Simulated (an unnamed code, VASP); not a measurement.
# Cross-check of PtSeS (1T-PtSSe, 2 layers, AB) between VASP and the unnamed code

Aim: how closely do two programs agree when they are given the same cell, functional and k mesh? Of the first pair: The structure shown is the start of the unnamed-code relaxation below; VASP solves that cell, so the two are compared at the walk's first step.

Main program and level: unnamed code; plane waves, with VASP 6.6.1 beside it; LDA.

### Step 1. Set-up

The cell holds 6 atoms: 2 Se, 2 Pt and 2 S. Cell: a = 3.660 Å, b = 3.660 Å, c = 45.595 Å, α = 90.0°, β = 90.0°, γ = 120.0°. Vacuum lies along c.

### Step 2. The unnamed code: relaxation, LDA

The unnamed code runs on its default PAW (the set named soft_2) files.

The two programs are compared at the cell with which this relaxation starts, whose forces are those of its first step.

input.yaml

```yaml
crystal:
  lattice:
    - [3.66, 0.0, 0.0]
    - [-1.83, 3.1696529779, 0.0]
    - [0.0, 0.0, 45.5948152947]
  atoms:
    - { symbol: Se, position: [0.6666666667, 0.3333333333, 0.4200038947] }
    - { symbol: Pt, position: [0.0, 0.0, 0.4469363529] }
    - { symbol: S, position: [0.3333333333, 0.6666666667, 0.4665532147] }
    - { symbol: Se, position: [0.0, 0.0, 0.5334467853] }
    - { symbol: Pt, position: [0.3333333333, 0.6666666667, 0.5603792435] }
    - { symbol: S, position: [0.6666666667, 0.3333333333, 0.5799961053] }
  periodic: [true, true, false]
kpoints:
  mp_grid: { grid: [9, 9, 1] }
hamiltonian:
  xc: lda
scf:
  occupations: { method: fermi_dirac, width: 0.05 }
  convergence: { dr2_threshold: 1.0e-09 }
relax:
  f_tol: 0.015
  max_steps: 90
  cell: {}
output:
  write_potential: true
  write_density: true
  volumetric_format: npy
```

Launch:

```console
> dft run input.yaml --threads 4 --pin off --max-ram 6144MiB --backend cpu --events-out ev --progress --plain --runs-dir out
```

Numbers of over 12 decimals in the logs are rounded to 6 here.

What it wrote:

```text
Warning: relax.cell: scf.convergence.dr2_threshold = 1e-9 eV is looser than the 2.00594672303e-10 eV advised for a relaxation that steers and ends on the stress (1e-10 eV for each atom of the cell: 6, times the square of relax.cell.stress_2d_tol = 0.05 N/m over 17.3 Å (the atoms' height at the walk's start and 5 Å past either face), 2.891e-2 GPa, over a crystal's default 0.05). What an SCF threshold leaves in a stress goes as its square root, and in the free energy as the threshold itself, and one threshold admits the most on a small cell: [figures from the program's tests cut] Set scf.convergence.dr2_threshold to 2.00594672303e-10 eV or tighter. [rest of the remark cut]
Engine: dft, aarch64-unknown-linux-gnu
Pseudopotentials: kind: paw
Pseudopotential: Se, paw, valence charge 16, recommended cutoff 420 eV (normal), Se.paw
Pseudopotential: Pt, paw, valence charge 18, recommended cutoff 420 eV (normal), Pt.paw
Pseudopotential: S, paw, valence charge 6, recommended cutoff 420 eV (normal), S.paw
Functional definition: SPW92
  exchange = slater_x
  correlation = pw_c
Crystal: 6 atoms, lattice volume = 528.942 Å³
Basis set: ecut = 420 eV, 10257 PW (Γ)
Bands: 48, of which v1, the nominal top of the filled ones, is band 40 counted from 1 (39 counted from 0)
Symmetry: 6 space group operations
Space group: P3m1 (ITA 156), of the structure as read, at distance tolerance 8.1e-5 Å
k-points: 12 of 81 (time reversal used)
Non-local potential: Se, projectors of the file, l = 0: 2, l = 1: 2, l = 2: 3, l = 3: 1
Non-local potential: Pt, projectors of the file, l = 0: 3, l = 1: 2, l = 2: 2, l = 3: 1
Non-local potential: S, projectors of the file, l = 0: 2, l = 1: 2, l = 2: 2
PAW form: soft (Blöchl's): semilocal exchange-correlation on the pseudo side does not see the compensation charge
PAW frozen core: Se, regenerated for the run's functional, and the local potential with it (the file was generated under x = pbe(κ = 0.804, μ = 0.219515), c = pbe(β = 0.066725))
PAW frozen core: Pt, regenerated for the run's functional, and the local potential with it (the file was generated under x = pbe(κ = 0.804, μ = 0.219515), c = pbe(β = 0.066725))
PAW frozen core: S, regenerated for the run's functional, and the local potential with it (the file was generated under x = pbe(κ = 0.804, μ = 0.219515), c = pbe(β = 0.066725))
PAW one-centre angular grid: Se, 590 points (default); XC on 64 Gauss nodes
PAW one-centre angular grid: Pt, 590 points (default); XC on 64 Gauss nodes
PAW one-centre angular grid: S, 110 points (default); XC on 64 Gauss nodes
Initial density: superposition of atomic densities (neutral atoms: chi_scale 0, normalization atom), corrected by the library's trained network
Initial wavefunctions: pseudopotential atomic-orbital guess
Functional: x = slater, c = lda
SCF iter   1: F=—  HF=-36996.869927 eV  |F-HF|=—  |Δ(HF+E_count)|=         —  Δρ=3.30e-3  dr2=1.27e-1  ethr=1.77e-3  ⟨swp⟩=20.0  Hψ=4147  notcnv=0
preconditioner: auto → Resta (q_TF=auto, 1.991 Å⁻¹)  ε∞=2.2  [insulator: Δε(μ)=0.770 eV  Ē_g=9.726 eV  σ=0.050 eV  W_gap=1.00  n_scr=46 (ndim 8)  ℏωp=10.7 eV  f_vac=0.763  D(μ)=0.00/eV (n_scr^D=0)  ε∞_Penn≈2.2  vacuum switching on, ρ_ref=6.9e-3 e/Å³]
SCF iter   2: F=—  HF=-36996.860728 eV  |F-HF|=—  |Δ(HF+E_count)|=   9.20e-3  Δρ=2.28e-3  dr2=1.84e-1  ethr=1.59e-4  ⟨swp⟩=4.2  Hψ=1388  notcnv=0  defer=23
preconditioner: auto → LDOS  [insulator: Δε(μ)=0.462 eV  Ē_g=9.633 eV  σ=0.050 eV  W_gap=0.98  n_scr=46 (ndim 8)  ℏωp=10.7 eV  f_vac=0.762  D(μ)=0.10/eV (n_scr^D=2)  ε∞_Penn≈2.2  β→1.0]
SCF iter   3: F=—  HF=-36996.855993 eV  |F-HF|=—  |Δ(HF+E_count)|=   4.74e-3  Δρ=1.50e-3  dr2=4.29e-2  ethr=1.59e-4  ⟨swp⟩=3.8  Hψ=1058  notcnv=0  defer=23
SCF iter   4: F=—  HF=-36996.847139 eV  |F-HF|=—  |Δ(HF+E_count)|=   8.85e-3  Δρ=2.71e-4  dr2=8.94e-4  ethr=5.36e-5  ⟨swp⟩=2.8  Hψ=1106  notcnv=0  defer=24
SCF iter   5: F=—  HF=-36996.847136 eV  |F-HF|=—  |Δ(HF+E_count)|=   2.56e-6  Δρ=1.56e-4  dr2=7.72e-4  ethr=1.12e-6  ⟨swp⟩=3.3  Hψ=1236  notcnv=0  defer=24
SCF iter   6: F=—  HF=-36996.847055 eV  |F-HF|=—  |Δ(HF+E_count)|=   8.11e-5  Δρ=6.10e-5  dr2=9.78e-5  ethr=9.65e-7  ⟨swp⟩=2.3  Hψ=722  notcnv=0  defer=24
SCF iter   7: F=—  HF=-36996.847042 eV  |F-HF|=—  |Δ(HF+E_count)|=   1.30e-5  Δρ=2.24e-5  dr2=6.00e-6  ethr=1.22e-7  ⟨swp⟩=3.0  Hψ=961  notcnv=0  defer=24
[...]
iter 1 solved again at ethr=1.96e-7 eV; its pass at ethr=3.10e-3 eV (dr2=1.57e-4 eV) is discarded
SCF iter   1: F=—  HF=-36997.700418 eV  |F-HF|=—  |Δ(HF+E_count)|=         —  Δρ=2.44e-5  dr2=4.14e-7  ethr=1.96e-7  ⟨swp⟩=5.5  Hψ=6383  notcnv=0
preconditioner: auto → Resta (q_TF=auto, 2.004 Å⁻¹)  ε∞=2.4  [insulator: Δε(μ)=0.832 eV  Ē_g=9.251 eV  σ=0.050 eV  W_gap=1.00  n_scr=28 (ndim 8)  ℏωp=10.9 eV  f_vac=0.748  D(μ)=0.00/eV (n_scr^D=0)  ε∞_Penn≈2.4  vacuum switching on, ρ_ref=6.2e-3 e/Å³]
SCF iter   2: F=—  HF=-36997.700549 eV  |F-HF|=—  |Δ(HF+E_count)|=   1.31e-4  Δρ=1.26e-5  dr2=1.41e-7  ethr=5.17e-10  ⟨swp⟩=4.0  Hψ=1657  notcnv=0
SCF iter   3: F=—  HF=-36997.700549 eV  |F-HF|=—  |Δ(HF+E_count)|=   5.31e-8  Δρ=4.25e-6  dr2=4.35e-7  ethr=1.76e-10  ⟨swp⟩=3.0  Hψ=1146  notcnv=0  recentre
SCF iter   4: F=—  HF=-36997.700549 eV  |F-HF|=—  |Δ(HF+E_count)|=   2.29e-8  Δρ=2.53e-6  dr2=1.04e-7  ethr=1.76e-10  ⟨swp⟩=3.1  Hψ=974  notcnv=0
SCF iter   5: F=—  HF=-36997.700549 eV  |F-HF|=—  |Δ(HF+E_count)|=   5.36e-9  Δρ=4.90e-7  dr2=1.14e-9  ethr=1.30e-10  ⟨swp⟩=1.8  Hψ=738  notcnv=0
SCF iter   6: F=-36997.700549 eV  HF=-36997.700549 eV  |F-HF|=3.57e-10  |Δ(HF+E_count)|=  1.82e-10  Δρ=2.63e-7  dr2=3.47e-10  ethr=1.25e-12  ⟨swp⟩=16.4  Hψ=4639  notcnv=0
SCF 6 converged in 6 iterations: F = -36997.700549 eV  dr2 = 3.47e-10
relax step   6: F+E_penalty+E_count = -36997.70054911 eV  Δ(F+E_penalty+E_count) = +8.671e-4 eV  max|allowed force component| = 1.136e-2 eV/Å  Δτ_max = 0.0000 Å  P = -0.006 N/m  Ω = 509.883 Å³  fix = [c, alpha, beta]  reactions: c -0.000 N/m  stress off target by 5.88e-3 N/m on what of the cell is left free  SCF on the basis re-selected at this cell (its energy is not comparable with the rows above)  (6 SCF iters)
basis re-selected at this cell: Δ(F+E_penalty+E_count) = +8.671e-4 eV, ΔP = -0.004 N/m vs the last step (what re-selecting the basis moved, of the pressure what is left beyond the Pulay correction that the steps carried, after the strain that the cell walked since its last selection, with what the two solves' SCF thresholds leave and, on support functions, any second-order correction that the steps lacked; it is no m [...]
WARN: The output density's exchange-correlation potential varies sharply where the density is thin. Do not read a vacuum level from v_tot or v_xc, or from such a field of the output density. On a cell that repeats whose density bears no net charge and no dipole along the vacuum's axis use v_es (v_loc + v_h of the components); under efield.dipole_correction with no amplitude use v_es + v_field, which holds any externa [...]
SCF converged after 6 iterations
Free energy (F): -36997.700549 eV
Harris-Foulkes:  -36997.700549 eV  (|F-HF|=3.57e-10)
Internal energy: -36997.700491 eV  (E = F + TS)
E sigma→0 (E₀):  -36997.700520 eV
Entropy (-TS):   -0.000058 eV (-0.010 meV/atom)
Fermi energy:    -5.323043 eV
--- Per-component energies (eV) ---
  E_band       = -2691.483040
  E_kinetic    = 1730.585573
  E_local      = -428503.445907  (includes V_loc(G=0)·N_el)
  E_nonlocal   = -706.234031
  E_hartree    = 212971.234674
  E_xc         = -921.407368
  E_vxc        = -979.186168  (∫ρ·V_xc dr)
  E_paw        = -23147.353559  (= ΣΔE_a)
  E_vpaw       = -175.666872  (= ΣTr[D̂ρ^β])
  E_aug_tail   = -0.000865  (compensation charges beyond the density's cutoff)
  E_ewald      = 201573.252133
  E_core_change = 5.668859  (= ΣΔE_core)
  E_smearing   = -0.000058  (= −TS)
  E_closure    = -0.000000  (closes the sum)
  Σ components = -36997.700549   (vs F -36997.700549, Δ=0.00e0)
--- Forces (eV/Å), atoms counted from 1 ---
  atom   1  Se     0.00000000     0.00000000    -0.00656795
  atom   2  Pt    -0.00000000    -0.00000000     0.01141484
  atom   3  S     -0.00000000    -0.00000000    -0.00032591
  atom   4  Se     0.00000000     0.00000000    -0.00989139
  atom   5  Pt    -0.00000000    -0.00000000     0.00695660
  atom   6  S     -0.00000000    -0.00000000    -0.00125242
  max |Σ_I F_I| component: 3.34e-4 eV/Å
--- 2D stress c σ (N/m, compression-positive) ---
       -0.005882       0.000000      -0.000000
        0.000000      -0.005882      -0.000000
       -0.000000      -0.000000      -0.000000
  P = ½ c Tr σ = -0.0059 N/m
--- Band table (eV; the first three rows and the last of 12) ---
  k-point 0: bands = [... 36 lower, -6.5877, -6.1003, -6.0998, -6.0998, -3.2262, -3.2262, -2.7393, -2.7393, ... 4 higher]
  k-point 1: bands = [... 36 lower, -6.5606, -6.0708, -6.0037, -5.7333, -4.0460, -3.5287, -3.4461, -2.9458, ... 4 higher]
  k-point 2: bands = [... 36 lower, -6.7380, -6.2473, -6.1560, -5.9941, -4.8715, -4.1967, -3.7068, -3.1876, ... 4 higher]
  k-point 11: bands = [... 36 lower, -7.4759, -7.1692, -6.9805, -6.7269, -4.7576, -4.6417, -3.9134, -3.7735, ... 4 higher]
  the weakly bound empty levels are not read free of the cell's end (no_gap_told)
--- Relaxed structure (5 steps of the walk, 5 accepted, 1 SCFs on fresh bases) ---
  F+E_penalty+E_count = -36997.70054911 eV   max|allowed force component| = 1.136e-2 eV/Å   (the final SCF, on the basis selected at the relaxed cell)
  cell:  # Å, volume = 509.8829 Å³
    - [3.593455, 0, 0]
    - [-1.796727, 3.112023, 0]
    - [0, 0, 45.5948152947]
  atoms:
    - { symbol: Se, position: [0.666667, 0.333333, 0.413570] }
    - { symbol: Pt, position: [0, 0, 0.442609] }
    - { symbol: S, position: [0.333333, 0.666667, 0.468686] }
    - { symbol: Se, position: [0, 0, 0.532809] }
    - { symbol: Pt, position: [0.333333, 0.666667, 0.561795] }
    - { symbol: S, position: [0.666667, 0.333333, 0.587846] }
```

The job ended after 51 s (4 threads of Arm Neoverse V2, shared host; peak memory 0.99 GiB).

### Step 3. VASP: single point, LDA, start cell, pair 1

The same cell, functional (in two slightly different forms), mesh and smearing now go to VASP, with its own data sets.

Lines of VASP's logs that name or quote its potential files are left out.

INCAR

```
SYSTEM = PtSeS
PREC = Accurate
ENCUT = 400
EDIFF = 1E-06
NELM = 120
ISMEAR = -1
SIGMA = 0.05
LREAL = .FALSE.
ALGO = Normal
GGA = CA
NBANDS = 28
LASPH = .TRUE.
LORBIT = 11
LWAVE = .FALSE.
LCHARG = .FALSE.
ISIF = 2
LDIPOL = .TRUE.
IDIPOL = 3
DIPOL = 0.5 0.5 0.501
LVHAR = .TRUE.
GGA_COMPAT = .FALSE.
EFERMI = MIDGAP
NELMDL = -8
KPAR = 2
```

POSCAR

```
PtSeS
1.0
    3.6600000000      0.0000000000      0.0000000000
   -1.8300000000      3.1696530000      0.0000000000
    0.0000000000      0.0000000000     45.5948150000
Se Pt S
2 2 2
Direct
    0.6666666667      0.3333333333      0.4200038974
    0.0000000000      0.0000000000      0.5334467965
    0.0000000000      0.0000000000      0.4469363457
    0.3333333333      0.6666666667      0.5603792449
    0.3333333333      0.6666666667      0.4665532254
    0.6666666667      0.3333333333      0.5799961026
```

KPOINTS

```
Automatic mesh
0
Gamma
9 9 1
0 0 0
```

Potentials, in the order of the species: Se, Pt and S (LDA family, release 64).

Launch:

```console
> mpirun -np 2 vasp_std
```

What it wrote:

```text
[banner, memory and clock lines left out]
running    2 mpi-ranks, on    1 nodes
 distrk:  each k-point on    1 cores,    2 groups
 distr:  one band on    1 cores,    1 groups

 POSCAR found type information on POSCAR SePtS
 POSCAR found :  3 types and       6 ions
 LDA part: xc-table for (Slater(with rela. corr.)+CA(PZ))
 , standard interpolation
 POSCAR, INCAR and KPOINTS ok, starting setup
 FFT: planning ... GRIDC
 FFT: planning ... GRID_SOFT
 FFT: planning ... GRID
 WAVECAR not read
 entering main loop
       N       E                     dE             d eps       ncg     rms          rms(c)
DAV:   1     0.358736240097E+03    0.35874E+03   -0.12862E+04   680   0.932E+02
DAV:   2     0.113367202630E+02   -0.34740E+03   -0.33721E+03  1072   0.206E+02
DAV:   3    -0.354380479751E+02   -0.46775E+02   -0.46443E+02   864   0.876E+01
DAV:   4    -0.364113593895E+02   -0.97331E+00   -0.96731E+00   916   0.147E+01
DAV:   5    -0.364311688271E+02   -0.19809E-01   -0.19785E-01   904   0.206E+00
DAV:   6    -0.364317443884E+02   -0.57556E-03   -0.57548E-03   916   0.333E-01
DAV:   7    -0.364317692577E+02   -0.24869E-04   -0.24868E-04   920   0.623E-02
DAV:   8    -0.364317707015E+02   -0.14439E-05   -0.14438E-05   804   0.135E-02    0.270E+01
DAV:   9    -0.343504517545E+02    0.20813E+01   -0.12798E+01   748   0.283E+01    0.161E+01
DAV:  10    -0.341794350465E+02    0.17102E+00   -0.38898E+00   740   0.164E+01    0.587E+00
DAV:  11    -0.339793770097E+02    0.20006E+00   -0.42185E-01   736   0.573E+00    0.133E+00
DAV:  12    -0.339697401407E+02    0.96369E-02   -0.10837E-01   804   0.217E+00    0.411E-01
DAV:  13    -0.339697665661E+02   -0.26425E-04   -0.73350E-03   776   0.549E-01    0.431E-01
DAV:  14    -0.339696587243E+02    0.10784E-03   -0.65799E-04   880   0.130E-01    0.315E-01
[...]
DAV:  21    -0.339698137325E+02   -0.10595E-04   -0.65176E-07   508   0.346E-03    0.359E-03
DAV:  22    -0.339698325686E+02   -0.18836E-04   -0.27919E-06   604   0.483E-03    0.215E-03
DAV:  23    -0.339698403198E+02   -0.77512E-05   -0.86402E-07   568   0.247E-03    0.281E-03
DAV:  24    -0.339698442173E+02   -0.38975E-05   -0.28212E-07   496   0.176E-03    0.891E-04
DAV:  25    -0.339698468720E+02   -0.26547E-05   -0.27247E-07   500   0.128E-03    0.810E-04
DAV:  26    -0.339698480346E+02   -0.11626E-05   -0.26473E-08   448   0.531E-04    0.583E-04
DAV:  27    -0.339698492357E+02   -0.12011E-05   -0.81560E-08   444   0.692E-04    0.317E-04
DAV:  28    -0.339698497930E+02   -0.55731E-06   -0.19452E-08   436   0.388E-04
   1 F= -.33969850E+02 E0= -.33969709E+02  d E =-.280844E-03
```

OUTCAR, selected parts (step 3):

```text
ion  position               nearest neighbor table
   1  0.667  0.333  0.420-   3 2.44   3 2.44   3 2.44
   2  0.000  0.000  0.533-   4 2.44   4 2.44   4 2.44
   3  0.000  0.000  0.447-   5 2.29   5 2.29   5 2.29   1 2.44   1 2.44   1 2.44
   4  0.333  0.667  0.560-   6 2.29   6 2.29   6 2.29   2 2.44   2 2.44   2 2.44
   5  0.333  0.667  0.467-   3 2.29   3 2.29   3 2.29
   6  0.667  0.333  0.580-   4 2.29   4 2.29   4 2.29

  LATTYP: Found a hexagonal cell.
 ALAT       =     3.6600000000
 C/A-ratio  =    12.4575997268

 Subroutine GETGRP returns: Found  6 space group operations
 (whereof  6 operations were pure point group operations)

The static configuration has the point symmetry C_3v.

 Found     12 irreducible k-points:

   k-points           NKPTS =     12   k-points in BZ     NKDIM =     12   number of bands    NBANDS=     28

   dimension x,y,z NGX =    24 NGY =   24 NGZ =  300
   dimension x,y,z NGXF=    48 NGYF=   48 NGZF=  600

   ENCUT  =  400.0 eV  29.40 Ry    5.42 a.u.   5.97  5.97 74.35*2*pi/ulx,y,z

   NELECT =      44.0000    total number of electrons

 k-points in reciprocal lattice and weights: Automatic mesh
   0.00000000  0.00000000  0.00000000       0.012
   0.11111111  0.00000000  0.00000000       0.074
   0.22222222  0.00000000  0.00000000       0.074
   0.33333333  0.00000000  0.00000000       0.074
   0.44444444  0.00000000  0.00000000       0.074
   0.11111111  0.11111111  0.00000000       0.074
   0.22222222  0.11111111  0.00000000       0.148
   0.33333333  0.11111111  0.00000000       0.148
   0.44444444  0.11111111  0.00000000       0.074
   0.22222222  0.22222222  0.00000000       0.074
   0.33333333  0.22222222  0.00000000       0.148
   0.33333333  0.33333333  0.00000000       0.025

 dipolmoment           0.000000      0.000000      0.077784 electrons x Angstroem

 average (electrostatic) potential at core
       1 -68.0900       2 -67.6464       3 -78.3612       4 -77.8874       5 -95.6792
       6 -95.1922

 E-fermi :  -2.5361

 k-point     1 :       0.0000    0.0000    0.0000
  band No.  band energies     occupation
    ...
     18      -4.2140      2.00000
     19      -3.8132      2.00000
     20      -3.7255      2.00000
     21      -3.7255      2.00000
     22      -3.5568      2.00000
     23      -0.3212      0.00000
     24      -0.3212      0.00000
     25       0.1651      0.00000
     26       0.1651      0.00000
     27       0.9306      0.00000
    ...

 k-point     2 :       0.1111    0.0000    0.0000
  band No.  band energies     occupation
    ...
     18      -4.2415      2.00000
     19      -4.2043      2.00000
     20      -3.7522      2.00000
     21      -3.2455      2.00000
     22      -3.1799      1.99999
     23      -1.1751      0.00000
     24      -0.6477      0.00000
     25      -0.5881      0.00000
     26      -0.0923      0.00000
     27       1.3251      0.00000
    ...

 k-point     3 :       0.2222    0.0000    0.0000
  band No.  band energies     occupation
    ...
     18      -4.5566      2.00000
     19      -4.1721      2.00000
     20      -4.0805      2.00000
     21      -3.3734      2.00000
     22      -2.9136      1.99895
     23      -2.2106      0.00298
     24      -1.6188      0.00000
     25      -0.8563      0.00000
     26      -0.3503      0.00000
     27       1.8420      0.00000
    ...

  Total        7.4261688      7.4261689      7.8741409      0.0000000     -0.0000000      0.0000000
  in kB       22.4940229     22.4940232     23.8509399      0.0000000     -0.0000000      0.0000000
  external PRESSURE =      22.9463287 kB  Pullay stress =       0.0000000 kB

  energy-cutoff  :      400.00
  volume of cell :      528.94
      direct lattice vectors                 reciprocal lattice vectors
     3.660000000  0.000000000  0.000000000     0.273224044  0.157745974  0.000000000
    -1.830000000  3.169653000  0.000000000     0.000000000  0.315491948  0.000000000
     0.000000000  0.000000000 45.594815000     0.000000000  0.000000000  0.021932318

 POSITION                                       TOTAL-FORCE (eV/Angst)
 -----------------------------------------------------------------------------------
      1.83000      1.05655     19.15000        -0.000000      0.000000     -1.087864
      0.00000      0.00000     24.32241        -0.000000      0.000000     -1.065377
      0.00000      0.00000     20.37798         0.000000      0.000000     -1.881902
     -0.00000      2.11310     25.55039        -0.000000      0.000000     -1.815052
     -0.00000      2.11310     21.27241        -0.000000     -0.000000      2.961171
      1.83000      1.05655     26.44481         0.000000      0.000000      2.889024
 -----------------------------------------------------------------------------------
    total drift:                                0.000001     -0.000001      0.000721

  FREE ENERGIE OF THE ION-ELECTRON SYSTEM (eV)
  ---------------------------------------------------
  free  energy   TOTEN  =       -33.9698497930 eV

  energy  without entropy=      -33.9695689492  energy(sigma->0) =      -33.96970937

 vacuum level on the upper side and lower side of the slab         3.219         2.005

 total charge
# of ion       s       p       d       tot
------------------------------------------
    1        1.490   2.295   0.074   3.859
    2        1.493   2.284   0.076   3.853
    3        0.741   0.882   8.110   9.733
    4        0.743   0.882   8.109   9.733
    5        1.349   2.324   0.000   3.673
    6        1.348   2.325   0.000   3.673
--------------------------------------------------
tot          7.163  10.992  16.370  34.525

[... 3 further parts left out ...]
```

(Part 1 of 2 ends here.)

[Lines on the potential files, build, host, timing and source positions are cut from VASP's logs without a mark.]

[Logs are printed without paths, hosts, clocks, repeated set-up lines and the standing remarks that a program may print on its own settings, such as how far it seeks lower states.]

[Hosts, paths, dates, database ids (printed as entryN), source tags and the programs' standing remarks are cut or masked in the printed files.]

[VASP runs that did not converge can be left out without a line of their own.]
